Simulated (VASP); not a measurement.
# MgBe3 (Pm-3m) in VASP: a series of runs

The runs below take MgBe3 through single point, with PBEsol.

Everything below comes from runs of VASP 6.6.1. Logs are shortened: lines on timing, memory, paths and dates and some standing lists are left out, and cuts for length are marked.

### Step 1. Starting point

The structure is cubic, space group Pm-3m (No. 221). The conventional cell has a = 3.560 Å, b = 3.560 Å, c = 3.560 Å, α = 90.00°, β = 90.00°, γ = 90.00°. Around Mg (site symmetry m-3m) lie 12 Be at 2.52 Å. Be (site symmetry 4/mmm) has 4 Mg at 2.52 Å and 8 Be at 2.52 Å as nearest neighbours.

The cell was built by a generator and needn't be a form met in nature.

### Step 2. Single point, PBEsol

INCAR reads:

```
SYSTEM = MgBe3
PREC = Accurate
ENCUT = 520
EDIFF = 1E-6
ISMEAR = 1
SIGMA = 0.05
LREAL = .FALSE.
LASPH = .TRUE.
NELM = 60
ALGO = Normal
ISIF = 2
LWAVE = .FALSE.
LCHARG = .FALSE.
GGA = PS
NBANDS = 12
```

KPOINTS reads:

```
regular mesh
0
G
  5 5 5
  0 0 0
```

POSCAR reads:

```
MgBe3
1.0
    3.5600844948      0.0000000000      0.0000000000
    0.0000000000      3.5600844948      0.0000000000
    0.0000000000      0.0000000000      3.5600844948
Mg Be
1 3
Direct
    0.0000000000      0.0000000000      0.0000000000
    0.0000000000      0.5000000000      0.5000000000
    0.5000000000      0.0000000000      0.5000000000
    0.5000000000      0.5000000000      0.0000000000
```

Potentials or basis: VASP PAW PBE potentials, release 64 (Mg, Be).

Launch:

```sh
$ cat potpaw_PBE.64/Mg/POTCAR potpaw_PBE.64/Be/POTCAR > POTCAR
$ mpirun -np 1 vasp_std > vasp.out
```

OUTCAR:

```text
SYSTEM = MgBe3
   PREC = Accurate
   ENCUT = 520
   EDIFF = 1E-6
   ISMEAR = 1
   LREAL = .FALSE.
   LASPH = .TRUE.
   NELM = 60
   ISIF = 2
   GGA = PS

 ion  position               nearest neighbor table
   1  0.000  0.000  0.000-   2 2.52   3 2.52   4 2.52   2 2.52   3 2.52   2 2.52   4 2.52   2 2.52
                             3 2.52   4 2.52   3 2.52   4 2.52
   2  0.000  0.500  0.500-   1 2.52   1 2.52   1 2.52   1 2.52
   3  0.500  0.000  0.500-   1 2.52   1 2.52   1 2.52   1 2.52
   4  0.500  0.500  0.000-   1 2.52   1 2.52   1 2.52   1 2.52

  LATTYP: Found a simple cubic cell.
 ALAT       =     3.5600844948

  Lattice vectors:

 A1 = (   3.5600844948,   0.0000000000,   0.0000000000)
 A2 = (   0.0000000000,   3.5600844948,   0.0000000000)
 A3 = (   0.0000000000,   0.0000000000,   3.5600844948)

Analysis of symmetry for initial positions (statically):
=====================================================================
 Subroutine PRICEL returns:
 Original cell was already a primitive cell.

 Routine SETGRP: Setting up the symmetry group for a
 simple cubic supercell.

 Subroutine GETGRP returns: Found 48 space group operations
 (whereof 48 operations were pure point group operations)
 out of a pool of 48 trial point group operations.

The static configuration has the point symmetry O_h .

Analysis of symmetry for dynamics (positions and initial velocities):
=====================================================================
 Subroutine PRICEL returns:
 Original cell was already a primitive cell.

 Routine SETGRP: Setting up the symmetry group for a
 simple cubic supercell.

 Subroutine GETGRP returns: Found 48 space group operations
 (whereof 48 operations were pure point group operations)
 out of a pool of 48 trial point group operations.

The dynamic configuration has the point symmetry O_h .

 Subroutine INISYM returns: Found 48 space group operations
 (whereof 48 operations are pure point group operations),
 and found     1 'primitive' translations

----------------------------------------------------------------------------------------

                                     Primitive cell

  volume of cell :      45.1212

  direct lattice vectors                    reciprocal lattice vectors
     3.560084495  0.000000000  0.000000000     0.280892210  0.000000000  0.000000000
     0.000000000  3.560084495  0.000000000     0.000000000  0.280892210  0.000000000
     0.000000000  0.000000000  3.560084495     0.000000000  0.000000000  0.280892210

  length of vectors
     3.560084495  3.560084495  3.560084495     0.280892210  0.280892210  0.280892210

  position of ions in fractional coordinates (direct lattice)
     0.000000000  0.000000000  0.000000000
     0.000000000  0.500000000  0.500000000
     0.500000000  0.000000000  0.500000000
     0.500000000  0.500000000  0.000000000

  ion indices of the primitive-cell ions
   primitive index   ion index
                 1           1
                 2           2
                 3           3
                 4           4

----------------------------------------------------------------------------------------

 KPOINTS: regular mesh

Automatic generation of k-mesh.
 Grid dimensions read from file:
 generate k-points for:    5    5    5

 Generating k-lattice:

  Cartesian coordinates                     Fractional coordinates (reciprocal lattice)
     0.056178442  0.000000000  0.000000000     0.200000000  0.000000000  0.000000000
     0.000000000  0.056178442  0.000000000     0.000000000  0.200000000  0.000000000
     0.000000000  0.000000000  0.056178442     0.000000000  0.000000000  0.200000000

  Length of vectors
     0.056178442  0.056178442  0.056178442

  Shift w.r.t. Gamma in fractional coordinates (k-lattice)
     0.000000000  0.000000000  0.000000000

 Subroutine IBZKPT returns following result:
 ===========================================

 Found     10 irreducible k-points:

 Following reciprocal coordinates:
            Coordinates               Weight
  0.000000  0.000000  0.000000      1.000000
  0.200000  0.000000  0.000000      6.000000
  0.400000  0.000000  0.000000      6.000000
  0.200000  0.200000  0.000000     12.000000
  0.400000  0.200000  0.000000     24.000000
  0.400000  0.400000  0.000000     12.000000
  0.200000  0.200000  0.200000      8.000000
  0.400000  0.200000  0.200000     24.000000
  0.400000  0.400000  0.200000     24.000000
  0.400000  0.400000  0.400000      8.000000
   k-points           NKPTS =     10   k-points in BZ     NKDIM =     10   number of bands    NBANDS=     12
   number of dos      NEDOS =    301   number of ions     NIONS =      4
   total plane-waves  NPLWV =  21952
   dimension x,y,z NGX =    28 NGY =   28 NGZ =   28
   dimension x,y,z NGXF=    56 NGYF=   56 NGZF=   56
   ions per type =               1   3
   NGX,Y,Z   is equivalent  to a cutoff of  13.08, 13.08, 13.08 a.u.
   NGXF,Y,Z  is equivalent  to a cutoff of  26.15, 26.15, 26.15 a.u.
 SYSTEM =  MgBe3
   PREC   = accura    normal or accurate (medium, high low for compatibility)
   ISTART =      0    job   : 0-new  1-cont  2-samecut
   ICHARG =      2    charge: 1-file 2-atom 10-const
   ISPIN  =      1    spin polarized calculation?
   LNONCOLLINEAR =      F non collinear calculations
   LSORBIT =      F    spin-orbit coupling
   LASPH  =      T    aspherical Exc in radial PAW
   ENCUT  =  520.0 eV  38.22 Ry    6.18 a.u.   6.62  6.62  6.62*2*pi/ulx,y,z
   NELM   =     60;   NELMIN=  2; NELMDL= -5     # of ELM steps
   EDIFF  = 0.1E-05   stopping-criterion for ELM
   LREAL  =      F    real-space projection
   EDIFFG = 0.1E-04   stopping-criterion for IOM
   NSW    =      0    number of steps for IOM
   IBRION =     -1    ionic relax: 0-MD 1-quasi-New 2-CG
   NFREE  =      0    steps in history (QN), initial steepest desc. (CG)
   ISIF   =      2    stress and relaxation
   ISYM   =      2    0-nonsym 1-usesym 2-fastsym
   POTIM  = 0.5000    time-step for ionic-motion
   TEBEG  =    0.0;   TEEND  =   0.0 temperature during run
   PSTRESS=    0.0 pullay stress
   NELECT =       8.0000    total number of electrons
   NUPDOWN=      -1.0000    fix difference up-down
   EMIN   =  10.00;   EMAX   =-10.00  energy-range for DOS
   EFERMI =   0.00;   METHOD = LEGACY
   ISMEAR =     1;   SIGMA  =   0.05  broadening in eV -4-tet -1-fermi 0-gaus
   EFERMI_NEDOS =   21; number of points for ismear=-14 and -15
   IALGO  =     38    algorithm
   IMIX   =      4    mixing-type and parameters
     AMIX     =   0.40;   BMIX     =  1.00
     AMIX_MAG =   1.60;   BMIX_MAG =  1.00
  volume/ion in A,a.u.               =      11.28        76.12
  Fermi-wavevector in a.u.,A,eV,Ry     =   0.919696  1.737974 11.508374  0.845842
  Thomas-Fermi vector in A             =   2.044919
   LORBIT       =      0    0 simple, 1 ext, 2 COOP (PROOUT), +10 PAW based schemes
   GGA     = PS    functional components
   LHFCALC =     F    Hartree Fock is set to
   AEXX    =    0.0000 exact exchange contribution
   IVDW    =     0    specifies the selected vdW correction
   LEPSILON=     F    determine dielectric tensor
   LRPA    =     F    only Hartree local field effects (RPA)
 non-spin polarized calculation
 Methfessel and Paxton  Order N= 1 SIGMA  =   0.05
  energy-cutoff  :      520.00
  volume of cell :       45.12
 maximum number of plane-waves:      1233
 NGX is ok and might be reduce to    28
   NGX = 13   NGY = 13   NGZ = 13

 number of electron       8.0000000 magnetization

 Free energy of the ion-electron system (eV)
  ---------------------------------------------------
  ext. energy  EPLUGINS =         0.00000000
  ---------------------------------------------------
  free energy    TOTEN  =       -11.92105378 eV

  energy without entropy =      -11.91966906  energy(sigma->0) =      -11.92059221

 E-fermi :   4.9513     XC(G=0):  -9.9052

 val. band max:        4.9294404568   @ k =   0.4000   0.2000   0.0000
 cond. band min:       5.3231655890   @ k =   0.4000   0.0000   0.0000
 fundamental gap:      0.3937251322
 Fermi energy:         4.9512718002

 k-point     1 :       0.0000    0.0000    0.0000
  band No.  band energies     occupation
      1      -4.5245      2.00000
      2       3.7632      2.00000
      3       3.7632      2.00000
      4       3.7632      2.00000
      5       7.0334      0.00000
      6       7.0334      0.00000
      7       9.3062      0.00000
      8      12.1788      0.00000
      9      12.1788      0.00000
     10      12.1788      0.00000
     11      14.9578      0.00000
     12      14.9578      0.00000

 k-point     2 :       0.2000    0.0000    0.0000
  band No.  band energies     occupation
      1      -4.1246      2.00000
      2       1.6385      2.00000
      3       4.1748      2.00000
      4       4.1748      2.00000
      5       7.0557      0.00000
      6       8.2317      0.00000
      7      10.4644      0.00000
      8      10.4644      0.00000
      9      11.2361      0.00000
     10      11.8532      0.00000
     11      14.2952      0.00000
     12      14.2959      0.00000

 k-point     3 :       0.4000    0.0000    0.0000
  band No.  band energies     occupation
      1      -2.9323      2.00000
      2      -0.9751      2.00000
      3       5.3232     -0.00000
      4       5.3232     -0.00000
      5       7.0946      0.00000
      6       7.8780      0.00000
      7       7.8780      0.00000
      8       8.8508      0.00000
      9      11.3953      0.00000
     10      13.4415      0.00000
     11      14.7355      0.00000
     12      14.7355      0.00000

 k-point     4 :       0.2000    0.2000    0.0000
  band No.  band energies     occupation
      1      -3.7262      2.00000
      2       2.0016      2.00000
      3       2.0360      2.00000
      4       4.5882      2.00000
      5       6.7992      0.00000
      6       9.6136      0.00000
      7       9.9613      0.00000
      8      10.1573      0.00000
      9      11.8558      0.00000
     10      12.3909      0.00000
     11      12.6142      0.00000
     12      13.8024      0.00000

 k-point     5 :       0.4000    0.2000    0.0000
  band No.  band energies     occupation
      1      -2.5388      2.00000
      2      -0.5894      2.00000
      3       3.1267      2.00000
      4       4.9294      1.66667
      5       5.7490     -0.00000
      6       8.1599      0.00000
      7       9.7130      0.00000
      8      10.5181      0.00000
      9      12.4935      0.00000
     10      12.7093      0.00000
     11      13.6166      0.00000
     12      14.7482      0.00000

 k-point     6 :       0.4000    0.4000    0.0000
  band No.  band energies     occupation
      1      -1.3708      2.00000
      2       0.4648      2.00000
      3       0.6525      2.00000
      4       2.4598      2.00000
      5       6.9623      0.00000
      6       8.4974      0.00000
      7      10.0954      0.00000
      8      10.9425      0.00000
      9      12.2133      0.00000
     10      12.3456      0.00000
     11      13.2871      0.00000
     12      14.8448      0.00000

 k-point     7 :       0.2000    0.2000    0.2000
  band No.  band energies     occupation
      1      -3.3299      2.00000
      2       2.3551      2.00000
      3       2.3880      2.00000
      4       2.3880      2.00000
      5       7.7626      0.00000
      6       7.7626      0.00000
      7       9.8806      0.00000
      8      11.1525      0.00000
      9      11.1525      0.00000
     10      13.0969      0.00000
     11      13.3970      0.00000
     12      15.3663      0.00000

 k-point     8 :       0.4000    0.2000    0.2000
  band No.  band energies     occupation
      1      -2.1498      2.00000
      2      -0.2123      2.00000
      3       3.2667      2.00000
      4       3.3612      2.00000
      5       5.5583     -0.00000
      6       6.5341      0.00000
      7       9.9642      0.00000
      8      11.8837      0.00000
      9      12.3857      0.00000
     10      13.0119      0.00000
     11      13.3754      0.00000
     12      15.2047      0.00000

 k-point     9 :       0.4000    0.4000    0.2000
  band No.  band energies     occupation
      1      -0.9983      2.00000
      2       0.8116      2.00000
      3       0.9702      2.00000
      4       2.5598      2.00000
      5       5.3433     -0.00000
      6       6.6930      0.00000
      7       7.7767      0.00000
      8      10.2961      0.00000
      9      13.4239      0.00000
     10      14.3585      0.00000
     11      14.9944      0.00000
     12      15.8589      0.00000

 k-point    10 :       0.4000    0.4000    0.4000
  band No.  band energies     occupation
      1       0.0814      2.00000
      2       1.5667      2.00000
      3       1.7761      2.00000
      4       1.7761      2.00000
      5       4.5960      2.00000
      6       4.5960      2.00000
      7       5.5879     -0.00000
      8       7.8178      0.00000
      9      16.4693      0.00000
     10      16.4810      0.00000
     11      16.4810      0.00000
     12      17.2294      0.00000

------------------------ aborting loop because EDIFF is reached ----------------------------------------

  FORCE on cell =-STRESS in cart. coord.  units (eV):
  Direction    XX          YY          ZZ          XY          YZ          ZX
  --------------------------------------------------------------------------------------
  -------------------------------------------------------------------------------------
  Total        0.0697600      0.0697600      0.0697600      0.0000000     -0.0000000      0.0000000
  in kB        2.4770562      2.4770562      2.4770562      0.0000000     -0.0000000      0.0000000
  external PRESSURE =       2.4770562 kB  Pullay stress =       0.0000000 kB

 VOLUME and BASIS-vectors are now :
 -----------------------------------------------------------------------------
  energy-cutoff  :      520.00
  volume of cell :       45.12
      direct lattice vectors                 reciprocal lattice vectors
     3.560084495  0.000000000  0.000000000     0.280892210  0.000000000  0.000000000
     0.000000000  3.560084495  0.000000000     0.000000000  0.280892210  0.000000000
     0.000000000  0.000000000  3.560084495     0.000000000  0.000000000  0.280892210

 POSITION                                       TOTAL-FORCE (eV/Angst)
 -----------------------------------------------------------------------------------
      0.00000      0.00000      0.00000         0.000000      0.000000      0.000000
      0.00000      1.78004      1.78004         0.000000      0.000000      0.000000
      1.78004      0.00000      1.78004         0.000000      0.000000      0.000000
      1.78004      1.78004      0.00000         0.000000      0.000000      0.000000
 -----------------------------------------------------------------------------------
    total drift:                               -0.000000      0.000000      0.000000

  FREE ENERGIE OF THE ION-ELECTRON SYSTEM (eV)
  ---------------------------------------------------
  free  energy   TOTEN  =       -11.9210537818 eV

  energy  without entropy=      -11.9196690648  energy(sigma->0) =      -11.92059221
```

Wall time 6.6 s (1 thread of Intel Xeon Platinum 8488C (Sapphire Rapids), shared host); peak memory 0.14 GiB.

Results:

```
Free energy            : -11.9211 eV
Pressure               : 0.2 GPa
Band gap on the k mesh : none (metal or under the smearing width)
```

Caveat: the PAW data sets were made with another functional, which shifts forces and pressure a little.

### Step 3. Single point, PBEsol

INCAR reads:

```
SYSTEM = MgBe3
  PREC = Accurate
  ENCUT = 520
  EDIFF = 1E-7
  ISMEAR = 1
  SIGMA = 0.05
  LREAL = .FALSE.
  LASPH = .TRUE.
  NELM = 60
  ALGO = Normal
  ISIF = 2
  LWAVE = .FALSE.
  LCHARG = .FALSE.
  GGA = PS
  NBANDS = 12
```

KPOINTS reads:

```
regular mesh
0
G
  6 6 6
  0 0 0
```

POSCAR reads:

```
MgBe3
1.0
    3.5593940701      0.0000000000      0.0000000000
    0.0000000000      3.5593940701      0.0000000000
    0.0000000000      0.0000000000      3.5593940701
Mg Be
1 3
Direct
    0.0000000000      0.0000000000      0.0000000000
    0.0000000000      0.5000000000      0.5000000000
    0.5000000000      0.0000000000      0.5000000000
    0.5000000000      0.5000000000      0.0000000000
```

Potentials or basis: VASP PAW PBE potentials, release 64 (Mg, Be).

Launch:

```sh
$ cat potpaw_PBE.64/Mg/POTCAR potpaw_PBE.64/Be/POTCAR > POTCAR
$ mpirun -np 1 vasp_std > vasp.out
```

Run time: 9.6 s. Hardware: 1 thread of Intel Xeon Platinum 8488C (Sapphire Rapids), shared host; peak memory 0.15 GiB.

It converged, with:

```yaml
Free_energy: -11.9436 eV
Pressure: 0.3 GPa
Band_gap_on_the_k_mesh: none (metal or under the smearing width)
```

Levels at points of the mesh, in eV from the Fermi level:
| k point | band 1 | band 2 | band 3 | band 4 | band 5 | band 6 | band 7 | band 8 |
| --- | --- | --- | --- | --- | --- | --- | --- | --- |
| (0.00, 0.00, 0.00) | -9.62 | -1.33 | -1.33 | -1.33 | 1.94 | 1.94 | 4.22 | 7.09 |
| (0.50, 0.00, 0.00) | -7.14 | -7.13 | 0.69 | 0.69 | 2.01 | 2.14 | 2.14 | 3.86 |
| (0.50, 0.50, 0.00) | -5.03 | -4.62 | -4.62 | -4.60 | 3.19 | 3.19 | 3.82 | 6.64 |
| (0.50, 0.50, 0.50) | -3.66 | -3.29 | -3.29 | -3.29 | -1.02 | -1.02 | -1.02 | 1.47 |

Caveat: the PAW data sets were made with another functional, which shifts forces and pressure a little.
